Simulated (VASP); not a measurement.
Given:

```
Cr
1.0
    2.77400     0.00000     0.00000
    0.00000     2.77400     0.00000
    0.00000     0.00000     2.77400
Cr
2
Direct
  0.00000   0.00000   0.00000
  0.50000   0.50000   0.50000
```

Calculation: LDA (Ceperley-Alder, Perdew-Zunger), VASP's LDA PAW potentials (set 64) (plane waves; VASP). Run with 500 eV cut-off, 13×13×13 Γ-centred mesh, first-order Methfessel-Paxton smearing of 0.10 eV, potentials Cr_pv.

Problem. The ions, cell shape and volume at an external pressure of 10.0 GPa are relaxed. Which structure does the run end with?

Solution. 
```
Cr
1.0
    2.75944     0.00000     0.00000
    0.00000     2.75944     0.00000
    0.00000     0.00000     2.75944
Cr
2
Direct
  0.00000   0.00000   0.00000
  0.50000   0.50000   0.50000
```
Space group Im-3m (229), at a tolerance of 0.03 Å.

Problem. How do energy and volume change from the first to the last step?

Solution. The energy (σ→0) changes by +7.8 meV/atom and the volume by -1.6 %, in 4 ionic steps.

The crystal is non-magnetic bcc Cr, in the two-atom cubic cell. This run relaxes it under an external pressure of 10 GPa. Symmetry was kept, so distortions that lower it aren't found. The run is not spin-polarised, so no magnetic state was tried.
